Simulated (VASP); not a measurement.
The cell holds one CdO (rock salt) (110) slab, with vacuum along c, ions free to move until forces fall under 0.03 eV/Å, no reconstruction beyond this cell, dipole correction on.

```
CELL_PARAMETERS angstrom
      3.38181     0.00000     0.00000
      0.00000     4.78261     0.00000
      0.00000     0.00000    25.40908
ATOMIC_POSITIONS crystal
  Cd 0.00000 0.00000 0.33657
  Cd 0.50000 0.50000 0.39699
  Cd 0.00000 0.00000 0.46790
  Cd 0.50000 0.50000 0.53210
  Cd 0.00000 0.00000 0.60301
  Cd 0.50000 0.50000 0.66343
  O  0.50000 0.00000 0.39807
  O  0.00000 0.50000 0.33673
  O  0.50000 0.00000 0.53261
  O  0.00000 0.50000 0.46739
  O  0.50000 0.00000 0.66327
  O  0.00000 0.50000 0.60193
```

Calculation: PBE GGA, VASP's PBE PAW potentials (set 64) (plane waves; VASP 6.6.1). Settings: 450 eV cut-off, 6×4×1 Γ-centred mesh, Gaussian smearing of 0.050 eV, potentials Cd O.

Slab and bulk use different k-meshes, so the surface energy is good to a few per cent at best.

Problem. Predict its surface energy, work function, band gap (on the k-mesh).

Solution. 
| Item | Value |
|---|---|
| surface energy | 1.14 J/m² |
| work function | 4.96 eV |
| band gap (on the k-mesh) | none (metal, semimetal or under 0.01 eV) |

The cell is a thin slab with vacuum, built from CdO (rock salt): (110) face.
